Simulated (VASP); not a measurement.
Input of a VASP 6.6.1 run:

File run.py:

```python
from ase.calculators.vasp import Vasp
from ase.eos import EquationOfState
from ase.io import Trajectory
from ase.io import read
from ase.units import GPa

atoms = read('TlGa.xyz')
calc = Vasp(
    directory='calc',
    xc='blyp',
    pp='PBE',
    setups='recommended',
    prec='Accurate',
    encut=520,
    ediff=1e-06,
    ismear=0,
    sigma=0.05,
    lreal=False,
    lasph=True,
    nelm=60,
    algo='Fast',
    isif=2,
    lwave=False,
    lcharg=False,
    ivdw=13,
    vdw_s6=1.0,
    vdw_s8=2.34076671,
    vdw_a1=0.44488865,
    vdw_a2=4.0933009,
    kpts=[8, 8, 8],
    gamma=True,
)
atoms.calc = calc
cell = atoms.cell.copy()
volumes, energies = [], []
traj = Trajectory('eos.traj', 'w')
for x in [0.94, 0.96, 0.98, 1.0, 1.02, 1.04, 1.06]:
    atoms.set_cell(cell * x ** (1 / 3), scale_atoms=True)
    volumes.append(atoms.get_volume())
    energies.append(atoms.get_potential_energy())
    traj.write(atoms)
    print(f'{x:5.2f} {volumes[-1]:12.5f} {energies[-1]:14.6f}')

v0, e0, B = EquationOfState(volumes, energies, eos='birchmurnaghan').fit()
print(f'V0 = {v0:.4f} A^3, E0 = {e0:.6f} eV, B = {B / GPa:.2f} GPa')
```

File TlGa.xyz:

```xyz
2
Lattice="0.0000000000 3.0248848800 3.0248848800 3.0248848800 0.0000000000 3.0248848800 3.0248848800 3.0248848800 0.0000000000" Properties=species:S:1:pos:R:3 pbc="T T T"
Tl     0.0000000000      0.0000000000      0.0000000000
Ga     3.0248848800      3.0248848800      3.0248848800
```

Potentials or basis: VASP PAW PBE potentials, release 64 (Tl_d, Ga_d).

The run is started by

```sh
$ python run.py
```

Task: Predict the bulk modulus.

Result: 33 GPa.

Task: Estimate the pressure derivative of the bulk modulus.

Result: 6.9 (rough: it moves with the points fitted).

Task: Predict the equilibrium volume.

Result: 26.57 Å³/atom.

Energy against volume, from the lowest point:
| volume (Å³/atom) | energy (meV/atom) |
| --- | --- |
| 26.017 | 1.21 |
| 26.570 | 0.00 |
| 27.124 | 1.11 |
| 27.677 | 4.26 |
| 28.231 | 9.20 |
| 28.785 | 15.60 |
| 29.338 | 23.08 |

Caveat: the PAW data sets were made with another functional, which shifts forces and pressure a little. The run has no spin-orbit coupling, so splittings on Tl are missing.

Time and hardware: the BLYP+D4 equation of state behind this (2 atoms in its input) needed 2 min of wall time on one MPI rank of Intel Xeon 6975P-C (Granite Rapids). The host was shared, so the time is rough.
